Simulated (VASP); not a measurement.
# MoSeS in VASP: single point with PBEsol+D3(BJ)

Aim: the single point of MoSeS with PBEsol+D3(BJ).

Everything below comes from runs of VASP 6.6.1. Logs are shortened: lines on timing, memory, paths and dates and some standing lists are left out, and cuts for length are marked.

## (1) The cell of the first run

The cell holds a sheet with vacuum, 3 atoms: a = 3.176 Å, b = 3.176 Å, c = 30.200 Å, α = 90.00°, β = 90.00°, γ = 120.00°.

## (2) Single point, PBEsol+D3(BJ)

INCAR

```
SYSTEM = MoSeS
ALGO = Normal
DIPOL = 0.5 0.5 0.284
EDIFF = 1E-6
ENCUT = 400
GGA = PS
GGA_COMPAT = .FALSE.
IDIPOL = 3
ISIF = 2
ISMEAR = 0
IVDW = 12
LASPH = .TRUE.
LCHARG = .FALSE.
LDIPOL = .TRUE.
LREAL = .FALSE.
LWAVE = .FALSE.
NBANDS = 20
NELM = 120
NELMDL = -8
PREC = Accurate
SIGMA = 0.03
```

KPOINTS

```
k-points
0
G
  12 12 1
  0 0 0
```

POSCAR

```
MoSeS
1.0
    3.1756134613      0.0000000000      0.0000000000
   -1.5878067307      2.7501619301      0.0000000000
    0.0000000000      0.0000000000     30.1999999990
S Mo Se
1 1 1
Direct
    0.6666666667      0.3333333333      0.2313793529
    0.3333333333      0.6666666667      0.2820871794
    0.6666666667      0.3333333333      0.3385202228
```

Potentials or basis: VASP PAW PBE potentials, release 64 (S, Mo_sv, Se).

The run is started by

```bash
$ cat potpaw_PBE.64/S/POTCAR potpaw_PBE.64/Mo_sv/POTCAR potpaw_PBE.64/Se/POTCAR > POTCAR
$ mpirun -np 1 vasp_std > vasp.out
```

OUTCAR:

```text
SYSTEM = MoSeS
   EDIFF = 1E-6
   ENCUT = 400
   GGA = PS
   ISIF = 2
   ISMEAR = 0
   IVDW = 12
   LASPH = .TRUE.
   LREAL = .FALSE.
   NELM = 120
   NELMDL = -8
   PREC = Accurate
 IVDW          = 12

 ion  position               nearest neighbor table
   1  0.667  0.333  0.231-   2 2.39   2 2.39   2 2.39
   2  0.333  0.667  0.282-   1 2.39   1 2.39   1 2.39   3 2.50   3 2.50   3 2.50
   3  0.667  0.333  0.339-   2 2.50   2 2.50   2 2.50

  LATTYP: Found a hexagonal cell.
 ALAT       =     3.1756134613
 C/A-ratio  =     9.5099735428

  Lattice vectors:

 A1 = (   3.1756134613,   0.0000000000,   0.0000000000)
 A2 = (  -1.5878067307,   2.7501619301,   0.0000000000)
 A3 = (   0.0000000000,   0.0000000000,  30.1999999990)

Analysis of symmetry for initial positions (statically):
=====================================================================
 Subroutine PRICEL returns:
 Original cell was already a primitive cell.

 Routine SETGRP: Setting up the symmetry group for a
 hexagonal supercell.

 Subroutine GETGRP returns: Found  6 space group operations
 (whereof  6 operations were pure point group operations)
 out of a pool of 24 trial point group operations.

The static configuration has the point symmetry C_3v.

Analysis of symmetry for dynamics (positions and initial velocities):
=====================================================================
 Subroutine PRICEL returns:
 Original cell was already a primitive cell.

 Routine SETGRP: Setting up the symmetry group for a
 hexagonal supercell.

 Subroutine GETGRP returns: Found  6 space group operations
 (whereof  6 operations were pure point group operations)
 out of a pool of 24 trial point group operations.

The dynamic configuration has the point symmetry C_3v.

 Subroutine INISYM returns: Found  6 space group operations
 (whereof  6 operations are pure point group operations),
 and found     1 'primitive' translations

----------------------------------------------------------------------------------------

                                     Primitive cell

  volume of cell :     263.7502

  direct lattice vectors                    reciprocal lattice vectors
     3.175613461  0.000000000  0.000000000     0.314899786  0.181807476  0.000000000
    -1.587806731  2.750161930  0.000000000     0.000000000  0.363614953  0.000000000
     0.000000000  0.000000000 30.199999999     0.000000000  0.000000000  0.033112583

  length of vectors
     3.175613461  3.175613461 30.199999999     0.363614953  0.363614953  0.033112583

  position of ions in fractional coordinates (direct lattice)
     0.666666667  0.333333333  0.231379353
     0.333333333  0.666666667  0.282087179
     0.666666667  0.333333333  0.338520223

  ion indices of the primitive-cell ions
   primitive index   ion index
                 1           1
                 2           2
                 3           3

----------------------------------------------------------------------------------------

 KPOINTS: k-points

Automatic generation of k-mesh.
 Grid dimensions read from file:
 generate k-points for:   12   12    1

 Generating k-lattice:

  Cartesian coordinates                     Fractional coordinates (reciprocal lattice)
     0.026241649  0.015150623  0.000000000     0.083333333  0.000000000  0.000000000
     0.000000000  0.030301246  0.000000000     0.000000000  0.083333333  0.000000000
     0.000000000  0.000000000  0.033112583     0.000000000  0.000000000  1.000000000

  Length of vectors
     0.030301246  0.030301246  0.033112583

  Shift w.r.t. Gamma in fractional coordinates (k-lattice)
     0.000000000  0.000000000  0.000000000

 Subroutine IBZKPT returns following result:
 ===========================================

 Found     19 irreducible k-points:

 Following reciprocal coordinates:
            Coordinates               Weight
  0.000000  0.000000  0.000000      1.000000
  0.083333  0.000000  0.000000      6.000000
  0.166667  0.000000  0.000000      6.000000
  0.250000 -0.000000  0.000000      6.000000
  0.333333  0.000000  0.000000      6.000000
  0.416667 -0.000000  0.000000      6.000000
[... 11 lines left out ...]
  0.333333  0.250000  0.000000     12.000000
  0.333333  0.333333  0.000000      2.000000
   k-points           NKPTS =     19   k-points in BZ     NKDIM =     19   number of bands    NBANDS=     20
   number of dos      NEDOS =    301   number of ions     NIONS =      3
   total plane-waves  NPLWV = 115200
   dimension x,y,z NGX =    24 NGY =   24 NGZ =  200
   dimension x,y,z NGXF=    48 NGYF=   48 NGZF=  400
   ions per type =               1   1   1
   NGX,Y,Z   is equivalent  to a cutoff of  12.56, 12.56, 11.01 a.u.
   NGXF,Y,Z  is equivalent  to a cutoff of  25.13, 25.13, 22.02 a.u.
 SYSTEM =  MoSeS
   PREC   = accura    normal or accurate (medium, high low for compatibility)
   ISTART =      0    job   : 0-new  1-cont  2-samecut
   ICHARG =      2    charge: 1-file 2-atom 10-const
   ISPIN  =      1    spin polarized calculation?
   LNONCOLLINEAR =      F non collinear calculations
   LSORBIT =      F    spin-orbit coupling
   LASPH  =      T    aspherical Exc in radial PAW
   ENCUT  =  400.0 eV  29.40 Ry    5.42 a.u.   5.18  5.18 49.25*2*pi/ulx,y,z
   NELM   =    120;   NELMIN=  2; NELMDL= -8     # of ELM steps
   EDIFF  = 0.1E-05   stopping-criterion for ELM
   LREAL  =      F    real-space projection
   EDIFFG = 0.1E-04   stopping-criterion for IOM
   NSW    =      0    number of steps for IOM
   IBRION =     -1    ionic relax: 0-MD 1-quasi-New 2-CG
   NFREE  =      0    steps in history (QN), initial steepest desc. (CG)
   ISIF   =      2    stress and relaxation
   ISYM   =      2    0-nonsym 1-usesym 2-fastsym
   POTIM  = 0.5000    time-step for ionic-motion
   TEBEG  =    0.0;   TEEND  =   0.0 temperature during run
   PSTRESS=    0.0 pullay stress
   NELECT =      26.0000    total number of electrons
   NUPDOWN=      -1.0000    fix difference up-down
   EMIN   =  10.00;   EMAX   =-10.00  energy-range for DOS
   EFERMI =   0.00;   METHOD = LEGACY
   ISMEAR =     0;   SIGMA  =   0.03  broadening in eV -4-tet -1-fermi 0-gaus
   EFERMI_NEDOS =   21; number of points for ismear=-14 and -15
   IALGO  =     38    algorithm
   IMIX   =      4    mixing-type and parameters
     AMIX     =   0.40;   BMIX     =  1.00
     AMIX_MAG =   1.60;   BMIX_MAG =  1.00
  volume/ion in A,a.u.               =      87.92       593.29
  Fermi-wavevector in a.u.,A,eV,Ry     =   0.756255  1.429115  7.781469  0.571922
  Thomas-Fermi vector in A             =   1.854334
   LORBIT       =      0    0 simple, 1 ext, 2 COOP (PROOUT), +10 PAW based schemes
   GGA     = PS    functional components
   LHFCALC =     F    Hartree Fock is set to
   AEXX    =    0.0000 exact exchange contribution
   IVDW    =    12    specifies the selected vdW correction
   LEPSILON=     F    determine dielectric tensor
   LRPA    =     F    only Hartree local field effects (RPA)
 non-spin polarized calculation
 Gauss-broadening in eV      SIGMA  =   0.03
  energy-cutoff  :      400.00
  volume of cell :      263.75
 maximum number of plane-waves:      4823
 NGX is ok and might be reduce to    24
   NGX = 11   NGY = 11   NGZ = 99

 number of electron      26.0000000 magnetization

 dipolmoment           0.000000      0.000000     -0.034233 electrons x Angstroem

 Free energy of the ion-electron system (eV)
  ---------------------------------------------------
  ext. energy  EPLUGINS =         0.00000000
  ---------------------------------------------------
  free energy    TOTEN  =       -22.47256975 eV

  energy without entropy =      -22.47256975  energy(sigma->0) =      -22.47256975

 E-fermi :  -2.8793     XC(G=0):  -2.6623

 val. band max:       -3.0591128022   @ k =   0.3333   0.3333   0.0000
 cond. band min:      -1.3383394792   @ k =   0.1667   0.1667   0.0000
 fundamental gap:      1.7207733230
 Fermi energy:        -2.8792977510

 k-point     1 :       0.0000    0.0000    0.0000
  band No.  band energies     occupation
      1     -63.6951      2.00000
      2     -37.9341      2.00000
      3     -37.6583      2.00000
      4     -37.6583      2.00000
      5     -17.5273      2.00000
      6     -16.1492      2.00000
[... 12 lines left out ...]
     19       2.4258      0.00000
     20       2.5819      0.00000

 k-point     2 :       0.0833    0.0000    0.0000
  band No.  band energies     occupation
      1     -63.6924      2.00000
      2     -37.9287      2.00000
      3     -37.6849      2.00000
      4     -37.6643      2.00000
      5     -17.4192      2.00000
      6     -16.0950      2.00000
[... 12 lines left out ...]
     19       2.5753      0.00000
     20       2.7383      0.00000

 k-point     3 :       0.1667    0.0000    0.0000
  band No.  band energies     occupation
      1     -63.6852      2.00000
      2     -37.9138      2.00000
      3     -37.7571      2.00000
      4     -37.6807      2.00000
      5     -17.1095      2.00000
      6     -15.9406      2.00000
[... 12 lines left out ...]
     19       2.9916      0.00000
     20       3.1443      0.00000

 k-point     4 :       0.2500   -0.0000    0.0000
  band No.  band energies     occupation
      1     -63.6754      2.00000
      2     -37.8937      2.00000
      3     -37.8547      2.00000
      4     -37.7032      2.00000
      5     -16.6439      2.00000
      6     -15.7119      2.00000
[... 314 lines left out ...]
 k-point    18 :       0.3333    0.2500    0.0000
  band No.  band energies     occupation
      1     -63.6519      2.00000
      2     -37.9788      2.00000
      3     -37.8601      2.00000
      4     -37.8454      2.00000
      5     -15.2659      2.00000
      6     -14.9998      2.00000
[... 12 lines left out ...]
     19       4.9329      0.00000
     20       6.0280      0.00000

 k-point    19 :       0.3333    0.3333    0.0000
  band No.  band energies     occupation
      1     -63.6506      2.00000
      2     -37.9496      2.00000
      3     -37.9053      2.00000
      4     -37.8427      2.00000
      5     -15.1806      2.00000
      6     -14.9414      2.00000
[... 12 lines left out ...]
     19       4.1197      0.00000
     20       6.4028      0.00000

------------------------ aborting loop because EDIFF is reached ----------------------------------------

 vacuum level on the upper side and lower side of the slab       (xc-potential included)        -0.356         0.339

 Edisp (eV)   -0.81089

 E8    (eV) :    -0.5432

  FORCE on cell =-STRESS in cart. coord.  units (eV):
  Direction    XX          YY          ZZ          XY          YZ          ZX
  --------------------------------------------------------------------------------------
  -------------------------------------------------------------------------------------
  Total      -0.04094    -0.04094    -0.02872     0.00000     0.00000     0.00000
  in kB      -0.24866    -0.24866    -0.17445     0.00000     0.00000     0.00000
  external pressure =       -0.22 kB  Pullay stress =        0.00 kB

 VOLUME and BASIS-vectors are now :
 -----------------------------------------------------------------------------
  energy-cutoff  :      400.00
  volume of cell :      263.75
      direct lattice vectors                 reciprocal lattice vectors
     3.175613461  0.000000000  0.000000000     0.314899786  0.181807476  0.000000000
    -1.587806731  2.750161930  0.000000000     0.000000000  0.363614953  0.000000000
     0.000000000  0.000000000 30.199999999     0.000000000  0.000000000  0.033112583

 POSITION                                       TOTAL-FORCE (eV/Angst)
 -----------------------------------------------------------------------------------
      1.58781      0.91672      6.98766        -0.000000      0.000000     -0.002665
     -0.00000      1.83344      8.51903         0.000000     -0.000000     -0.046522
      1.58781      0.91672     10.22331        -0.000000      0.000000      0.049188
 -----------------------------------------------------------------------------------
    total drift:                                0.000000     -0.000000      0.000275

  FREE ENERGIE OF THE ION-ELECTRON SYSTEM (eV)
  ---------------------------------------------------
  free  energy   TOTEN  =       -23.2834586847 eV

  energy  without entropy=      -23.2834586847  energy(sigma->0) =      -23.28345868

 vacuum level on the upper side and lower side of the slab         2.215         2.924
```

Wall time 2 min (1 thread of Intel Xeon 8481C, shared host); peak memory 0.35 GiB.

What came out:

| Quantity | Value |
| --- | --- |
| Free energy | -23.2835 eV |
| Largest force | 0.049 eV/Å |
| Band gap on the k mesh | 1.72 eV (least direct gap 1.80 eV) |
| Dispersion energy per atom | -0.270 eV |

Forces in eV/Å, atoms in the order of the input:
```
S    0.000  0.000 -0.003
Mo   0.000  0.000 -0.047
Se   0.000  0.000  0.049
```

Levels at points of the mesh, in eV from the valence-band top:
```
           k point  band 9  band 10  band 11  band 12  band 13  band 14  band 15  band 16  band 17  band 18
(0.00, 0.00, 0.00)   -2.43    -2.09    -1.10    -1.10    -0.17     3.02     3.02     3.40     3.40     4.84
(0.50, 0.00, 0.00)   -4.04    -3.00    -2.01    -0.68    -0.60     2.34     2.71     3.82     4.41     5.94
```

Caveat: the PAW data sets were made with another functional, which shifts forces and pressure a little.
